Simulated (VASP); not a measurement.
Computed with PBEsol GGA, VASP's PBE PAW potentials (set 64) (plane waves; VASP).

A VASP calculation is set up with these files.

KPOINTS:
```
Automatic mesh
0
Gamma
7 6 10
0 0 0
```

### INCAR
```
! general
SYSTEM  = Co2N
PREC    = Accurate
ENCUT   = 520
LREAL   = .FALSE.
LASPH   = .TRUE.

! electronic loop
EDIFF   = 1E-6
NELM    = 100
ALGO    = Normal
LMAXMIX = 4

! smearing
ISMEAR  = 1
SIGMA   = 0.1

! functional
GGA     = PS

! ions
IBRION  = 2
NSW     = 60
ISIF    = 3
EDIFFG  = -0.02

! output
LWAVE   = .FALSE.
LCHARG  = .FALSE.
```

POSCAR:
```
Co2N
1.0
  4.1837167553   0.0000000000   0.0000000000
  0.0000000000   4.5130182710   0.0000000000
  0.0000000000   0.0000000000   2.7951794074
Co N
4 2
Cart
  3.0718301297   3.7382222242   1.3975897037
  1.1118866256   0.7747960468   1.3975897037
  0.9799717520   3.0313051823   2.7951794074
  3.2037450033   1.4817130887   0.0000000000
  4.1837167553   2.2565091355   1.3975897037
  2.0918583776   0.0000000000   2.7951794074
```

POTCAR, in this order: Co N (PBE.64 set). Program: vasp_std.

Output of the run:

**OUTCAR**
```
 ion  position               nearest neighbor table
   1  0.734  0.828  0.500-   5 1.85   6 1.87   6 1.87   2 2.50   3 2.61   3 2.61   3 2.61   3 2.61
                             4 2.66   4 2.66   4 2.66   4 2.66   2 2.71
   2  0.266  0.172  0.500-   5 1.85   6 1.87   6 1.87   1 2.50   4 2.61   4 2.61   4 2.61   4 2.61
                             3 2.66   3 2.66   3 2.66   3 2.66   1 2.71
   3  0.234  0.672  0.000-   6 1.85   5 1.87   5 1.87   4 2.50   1 2.61   1 2.61   1 2.61   1 2.61
                             2 2.66   2 2.66   2 2.66   2 2.66   4 2.71
   4  0.766  0.328  0.000-   6 1.85   5 1.87   5 1.87   3 2.50   2 2.61   2 2.61   2 2.61   2 2.61
                             1 2.66   1 2.66   1 2.66   1 2.66   3 2.71
   5  0.000  0.500  0.500-   1 1.85   2 1.85   3 1.87   4 1.87   3 1.87   4 1.87
   6  0.500  0.000  0.000-   3 1.85   4 1.85   1 1.87   2 1.87   1 1.87   2 1.87
  LATTYP: Found a simple orthorhombic cell.
 ALAT       =     2.7951794074
 B/A-ratio  =     1.4967614402
 C/A-ratio  =     1.6145719516
 Subroutine PRICEL returns:
 Original cell was already a primitive cell.
 Subroutine GETGRP returns: Found  8 space group operations
The static configuration has the point symmetry C_2h.
 The point group associated with its full space group is D_2h.
The dynamic configuration has the point symmetry C_2h.
 Subroutine INISYM returns: Found  8 space group operations
 Subroutine IBZKPT returns following result:
 Found     96 irreducible k-points:

...
```

### OSZICAR
```
       N       E                     dE             d eps       ncg     rms          rms(c)
DAV:   1     0.388394611214E+03    0.38839E+03   -0.21575E+04  5184   0.228E+03
DAV:   2     0.277783492055E+01   -0.38562E+03   -0.37604E+03  5193   0.457E+02
DAV:   3    -0.528395139036E+02   -0.55617E+02   -0.53468E+02  6834   0.190E+02
DAV:   4    -0.566274589149E+02   -0.37879E+01   -0.36789E+01  7655   0.467E+01
DAV:   5    -0.567065567228E+02   -0.79098E-01   -0.78743E-01  7072   0.735E+00    0.354E+01
DAV:   6    -0.539900035609E+02    0.27166E+01   -0.13912E+02  7473   0.138E+02    0.203E+01
DAV:   7    -0.486466840011E+02    0.53433E+01   -0.38825E+01  6608   0.852E+01    0.112E+01
DAV:   8    -0.486897401575E+02   -0.43056E-01   -0.36598E+00  6931   0.158E+01    0.249E+00
DAV:   9    -0.486109476722E+02    0.78792E-01   -0.22906E-01  8422   0.434E+00    0.871E-01
DAV:  10    -0.486043611807E+02    0.65865E-02   -0.75815E-02  7691   0.181E+00    0.288E-01
DAV:  11    -0.486045315085E+02   -0.17033E-03   -0.36682E-03  6370   0.628E-01    0.784E-02
DAV:  12    -0.486045314046E+02    0.10392E-06   -0.20226E-04  7681   0.181E-01    0.244E-02
DAV:  13    -0.486045245502E+02    0.68544E-05   -0.25119E-05  7025   0.484E-02    0.833E-03
DAV:  14    -0.486045244431E+02    0.10708E-06   -0.17588E-06  4013   0.133E-02
   1 F= -.48604524E+02 E0= -.48603610E+02  d E =-.486045E+02
       N       E                     dE             d eps       ncg     rms          rms(c)
DAV:   1    -0.486065781834E+02   -0.20536E-02   -0.13725E-01  5226   0.279E+00    0.288E-01
DAV:   2    -0.486058815553E+02    0.69663E-03   -0.82652E-03  7790   0.109E+00    0.140E-01
DAV:   3    -0.486056194209E+02    0.26213E-03   -0.19022E-03  7913   0.530E-01    0.998E-02
DAV:   4    -0.486054750219E+02    0.14440E-03   -0.47407E-04  7224   0.264E-01    0.203E-02
DAV:   5    -0.486054694267E+02    0.55952E-05   -0.62627E-05  7070   0.829E-02    0.824E-03
DAV:   6    -0.486054689381E+02    0.48855E-06   -0.31909E-06  4391   0.183E-02
   2 F= -.48605469E+02 E0= -.48604511E+02  d E =-.944495E-03
       N       E                     dE             d eps       ncg     rms          rms(c)
DAV:   1    -0.486108097397E+02   -0.53403E-02   -0.56876E-01  5184   0.569E+00    0.585E-01
DAV:   2    -0.486079480205E+02    0.28617E-02   -0.34124E-02  7695   0.223E+00    0.284E-01
DAV:   3    -0.486068688688E+02    0.10792E-02   -0.78061E-03  7795   0.108E+00    0.202E-01
DAV:   4    -0.486062768413E+02    0.59203E-03   -0.19406E-03  7221   0.533E-01    0.410E-02
DAV:   5    -0.486062542059E+02    0.22635E-04   -0.25383E-04  7052   0.168E-01    0.167E-02
DAV:   6    -0.486062524689E+02    0.17371E-05   -0.14381E-05  6744   0.364E-02    0.102E-02
DAV:   7    -0.486062525787E+02   -0.10981E-06   -0.29248E-06  3847   0.162E-02
   3 F= -.48606253E+02 E0= -.48605192E+02  d E =-.172814E-02
       N       E                     dE             d eps       ncg     rms          rms(c)
DAV:   1    -0.486073997081E+02   -0.11472E-02   -0.69296E-02  5311   0.211E+00    0.241E-01
DAV:   2    -0.486069807973E+02    0.41891E-03   -0.60388E-03  6684   0.988E-01    0.102E-01
DAV:   3    -0.486068026290E+02    0.17817E-03   -0.13838E-03  6631   0.474E-01    0.761E-02
DAV:   4    -0.486067413236E+02    0.61305E-04   -0.19663E-04  7603   0.154E-01    0.186E-02
DAV:   5    -0.486067365952E+02    0.47284E-05   -0.32360E-05  7636   0.541E-02    0.648E-03
DAV:   6    -0.486067361389E+02    0.45635E-06   -0.32367E-06  4030   0.197E-02
   4 F= -.48606736E+02 E0= -.48605645E+02  d E =-.483560E-03
       N       E                     dE             d eps       ncg     rms          rms(c)
DAV:   1    -0.486076938623E+02   -0.95727E-03   -0.77556E-02  5275   0.223E+00    0.256E-01
DAV:   2    -0.486072273667E+02    0.46650E-03   -0.67856E-03  6678   0.105E+00    0.108E-01
DAV:   3    -0.486070261637E+02    0.20120E-03   -0.15570E-03  6621   0.503E-01    0.808E-02
DAV:   4    -0.486069570991E+02    0.69065E-04   -0.22176E-04  7671   0.163E-01    0.196E-02
DAV:   5    -0.486069518351E+02    0.52640E-05   -0.36231E-05  7668   0.573E-02    0.694E-03
DAV:   6    -0.486069513128E+02    0.52225E-06   -0.36332E-06  4137   0.207E-02
   5 F= -.48606951E+02 E0= -.48605828E+02  d E =-.698734E-03
       N       E                     dE             d eps       ncg     rms          rms(c)
DAV:   1    -0.486070156842E+02   -0.63849E-04   -0.57889E-03  5309   0.612E-01    0.702E-02
DAV:   2    -0.486069813307E+02    0.34353E-04   -0.50749E-04  6718   0.287E-01    0.296E-02
DAV:   3    -0.486069664669E+02    0.14864E-04   -0.11648E-04  6671   0.138E-01    0.222E-02
DAV:   4    -0.486069615745E+02    0.48924E-05   -0.16367E-05  7516   0.444E-02    0.542E-03
DAV:   5    -0.486069611681E+02    0.40635E-06   -0.23372E-06  3941   0.156E-02
   6 F= -.48606961E+02 E0= -.48605829E+02  d E =-.708589E-03
       N       E                     dE             d eps       ncg     rms          rms(c)
DAV:   1    -0.486071554482E+02   -0.19387E-03   -0.24208E-02  5190   0.102E+00    0.651E-02
DAV:   2    -0.486071595231E+02   -0.40749E-05   -0.88830E-04  7745   0.299E-01    0.334E-02
DAV:   3    -0.486071460341E+02    0.13489E-04   -0.92956E-05  8165   0.112E-01    0.230E-02
DAV:   4    -0.486071384633E+02    0.75708E-05   -0.29860E-05  7049   0.658E-02    0.615E-03
DAV:   5    -0.486071378061E+02    0.65715E-06   -0.40562E-06  4305   0.238E-02
   7 F= -.48607138E+02 E0= -.48605999E+02  d E =-.176638E-03
       N       E                     dE             d eps       ncg     rms          rms(c)
DAV:   1    -0.486075381321E+02   -0.39967E-03   -0.21823E-01  5184   0.308E+00    0.195E-01
DAV:   2    -0.486075735060E+02   -0.35374E-04   -0.79699E-03  7720   0.898E-01    0.998E-02
DAV:   3    -0.486074530552E+02    0.12045E-03   -0.83648E-04  8168   0.333E-01    0.692E-02
DAV:   4    -0.486073863747E+02    0.66680E-04   -0.26677E-04  7083   0.197E-01    0.185E-02
DAV:   5    -0.486073808243E+02    0.55504E-05   -0.39975E-05  6983   0.707E-02    0.897E-03
DAV:   6    -0.486073798770E+02    0.94731E-06   -0.31965E-06  4141   0.179E-02
   8 F= -.48607380E+02 E0= -.48606220E+02  d E =-.418709E-03
```

**OUTCAR**
```
------------------------ aborting loop because EDIFF is reached ----------------------------------------
  FORCE on cell =-STRESS in cart. coord.  units (eV):
  Direction    XX          YY          ZZ          XY          YZ          ZX
  --------------------------------------------------------------------------------------
  Total       -0.0617535      0.0300639      0.0361098      0.0000000      0.0000000      0.0000000
  in kB       -1.8710146      0.9108783      1.0940578      0.0000000      0.0000000      0.0000000
  external PRESSURE =       0.0446405 kB  Pullay stress =       0.0000000 kB
  volume of cell :       52.88
      direct lattice vectors                 reciprocal lattice vectors
     4.222439018 -0.000000000  0.000000000     0.236829945  0.000000000  0.000000000
    -0.000000000  4.482555018  0.000000000     0.000000000  0.223087055  0.000000000
     0.000000000  0.000000000  2.793867745     0.000000000  0.000000000  0.357926749
  FREE ENERGIE OF THE ION-ELECTRON SYSTEM (eV)
  ---------------------------------------------------
  free  energy   TOTEN  =       -48.6073798770 eV

  energy  without entropy=      -48.6039013264  energy(sigma->0) =      -48.60622036

 reached required accuracy - stopping structural energy minimisation
```
(Selected blocks of OUTCAR.)

CONTCAR:
```
Co2N
   1.00000000000000
     4.2224390177331710   -0.0000000000000000    0.0000000000000000
    -0.0000000000000000    4.4825550180191760    0.0000000000000000
     0.0000000000000000    0.0000000000000000    2.7938677453605285
  Co              N
     4     2
Direct
     0.7317078999483169    0.8262691773876787    0.5000000000000000
     0.2682921000516832    0.1737308226123213    0.5000000000000000
     0.2317078999483168    0.6737308226123213    1.0000000000000000
     0.7682921000516831    0.3262691773876787    0.0000000000000000
     0.0000000000000000    0.5000000000000000    0.5000000000000000
     0.5000000000000000    1.0000000000000000    0.0000000000000000
```

The structure comes from a computed database's Co2N entry (Pnnm); how it stands against other phases isn't given here. This run relaxes it. Symmetry was kept, so distortions that lower it aren't found. The start is the result of an earlier pass. The run is not spin-polarised, so no magnetic state was tried.
